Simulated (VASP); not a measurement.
Collinear spin orders of VO2 (space group P4_2/mnm), each at the geometry relaxed in the ferromagnetic state (one order's cell is shown).

Input:

```
VO2
1.0
    4.54244     0.00000     0.00000
    0.00000     4.54244     0.00000
    0.00000     0.00000     2.83701
V O
2 4
Direct
  0.00000   0.00000   0.00000
  0.50000   0.50000   0.50000
  0.30005   0.30005   0.00000
  0.69995   0.69995   0.00000
  0.19995   0.80005   0.50000
  0.80005   0.19995   0.50000
```

These are r2SCAN meta-GGA, VASP's PBE PAW potentials (set 64) (plane waves; VASP) values and carry that method's errors. Run with 520 eV cut-off, 8×8×12 Γ-centred mesh, Gaussian smearing of 0.050 eV, potentials V_sv O.

The run has a spin-polarised start.

**Question.** Which of these orders lies lowest, and by how much: moments of sites 2 reversed; ferromagnetic?

**Answer.** The order «ferromagnetic» lies lowest, by 54.4 meV/atom.
```tsv
order	energy over the lowest (meV/atom)	largest site moment (μB)
moments of sites 2 reversed	54.4	0.74
ferromagnetic	0.0	1.12
```

The structure comes from a computed database's VO2 entry (P4_2/mnm); how it stands against other phases isn't given here. It was relaxed first, which changed the volume by -5 %.
